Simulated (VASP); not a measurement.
Computed with PBE GGA, VASP's PBE PAW potentials (set 64) (plane waves; VASP).

VASP ran on this input.

### KPOINTS
```
Automatic mesh
0
Gamma
6 6 2
0 0 0
```

POSCAR:
```
Te2Mo
1
    3.5182000000     0.0000000000     0.0000000000
   -1.7591000000     3.0468510000     0.0000000000
    0.0000000000     0.0000000000    13.9736000000
Mo Te
2 4
Direct
  0.3285600000   0.6695350000   0.2517750000
  0.6593210000   0.3209680000   0.7509700000
  0.3256880000   0.6593360000   0.6203080000
  0.6774830000   0.3358550000   0.1210390000
  0.3393030000   0.6673560000   0.8772590000
  0.6696450000   0.3469510000   0.3786500000
```

INCAR:
```
# general
SYSTEM   =  Te2Mo
PREC     =  Accurate
ENCUT    =  300
LREAL    =  F
LASPH    =  T

# electronic loop
EDIFF    =  1E-6
NELM     =  100
ALGO     =  Normal
LMAXMIX  =  4

# smearing
ISMEAR   =  0
SIGMA    =  0.272

# functional
GGA      =  PE

# ions
ISIF     =  2

# output
LWAVE    =  F
LCHARG   =  F
```

POTCAR, in this order: Mo_sv Te (PBE.64 set). Program: vasp_std.

What VASP printed:

### OSZICAR
```
       N       E                     dE             d eps       ncg     rms          rms(c)
DAV:   1     0.278622718157E+03    0.27862E+03   -0.21350E+04  3192   0.977E+02
DAV:   2    -0.206428200325E+02   -0.29927E+03   -0.29262E+03  3215   0.277E+02
DAV:   3    -0.367255958260E+02   -0.16083E+02   -0.15822E+02  3048   0.542E+01
DAV:   4    -0.371683069554E+02   -0.44271E+00   -0.44108E+00  3132   0.895E+00
DAV:   5    -0.371817500804E+02   -0.13443E-01   -0.13438E-01  3176   0.154E+00    0.216E+01
DAV:   6    -0.364201197716E+02    0.76163E+00   -0.88353E+00  2871   0.144E+01    0.912E+00
DAV:   7    -0.363669246052E+02    0.53195E-01   -0.87941E+00  2820   0.118E+01    0.639E+00
DAV:   8    -0.359429653622E+02    0.42396E+00   -0.18383E+00  3046   0.597E+00    0.312E+00
DAV:   9    -0.359423270449E+02    0.63832E-03   -0.25642E-01  3412   0.226E+00    0.117E+00
DAV:  10    -0.359368437783E+02    0.54833E-02   -0.41489E-02  3148   0.102E+00    0.324E-01
DAV:  11    -0.359371839100E+02   -0.34013E-03   -0.25495E-03  3627   0.255E-01    0.244E-01
DAV:  12    -0.359370908432E+02    0.93067E-04   -0.70900E-04  3259   0.132E-01    0.153E-01
DAV:  13    -0.359370492975E+02    0.41546E-04   -0.12622E-04  3085   0.569E-02    0.109E-01
DAV:  14    -0.359370437967E+02    0.55009E-05   -0.32870E-05  3363   0.260E-02    0.818E-02
DAV:  15    -0.359370422813E+02    0.15153E-05   -0.11832E-05  2928   0.162E-02    0.365E-02
DAV:  16    -0.359370412268E+02    0.10546E-05   -0.20259E-06  2079   0.723E-03    0.212E-02
DAV:  17    -0.359370406141E+02    0.61265E-06   -0.14334E-06  1954   0.521E-03
   1 F= -.35937041E+02 E0= -.35935962E+02  d E =-.215624E-02
```

### OUTCAR
```
------------------------ aborting loop because EDIFF is reached ----------------------------------------
  FORCE on cell =-STRESS in cart. coord.  units (eV):
  Direction    XX          YY          ZZ          XY          YZ          ZX
  --------------------------------------------------------------------------------------
  Total        2.6181759      2.7746310      3.7553639      0.1367484     -0.6678308      0.1146026
  in kB       28.0045988     29.6780773     40.1682174      1.4626919     -7.1432689      1.2258155
  external PRESSURE =      32.6169645 kB  Pullay stress =       0.0000000 kB
  volume of cell :      149.79
      direct lattice vectors                 reciprocal lattice vectors
     3.518200000  0.000000000  0.000000000     0.284236257  0.164103857  0.000000000
    -1.759100000  3.046851000  0.000000000     0.000000000  0.328207713  0.000000000
     0.000000000  0.000000000 13.973600000     0.000000000  0.000000000  0.071563520
 POSITION                                       TOTAL-FORCE (eV/Angst)
 -----------------------------------------------------------------------------------
     -0.02184      2.03997      3.51820         0.433406      0.239292     -0.561931
      1.75501      0.97794     10.49375         0.108776      0.419433     -0.670651
     -0.01400      2.00890      8.66794         0.052225     -0.102707      0.008400
      1.79272      1.02330      1.69135        -0.354353     -0.018402      0.003275
      0.01979      2.03333     12.25847        -0.162387     -0.300732      0.675541
      1.74562      1.05711      5.29110        -0.077667     -0.236885      0.545365
 -----------------------------------------------------------------------------------
    total drift:                               -0.000462      0.000524     -0.001190
  FREE ENERGIE OF THE ION-ELECTRON SYSTEM (eV)
  ---------------------------------------------------
  free  energy   TOTEN  =       -35.9370406141 eV

  energy  without entropy=      -35.9348843760  energy(sigma->0) =      -35.93596250
```
(Selected blocks of OUTCAR.)

At this cut-off the stress carries a Pulay error, which pulls relaxed volumes low.

The structure comes from a measured Te2Mo entry (P6_3/mmc) of the Crystallography Open Database, whose conditions weren't checked. The cell was not relaxed at this level, atoms are displaced from their ideal sites.
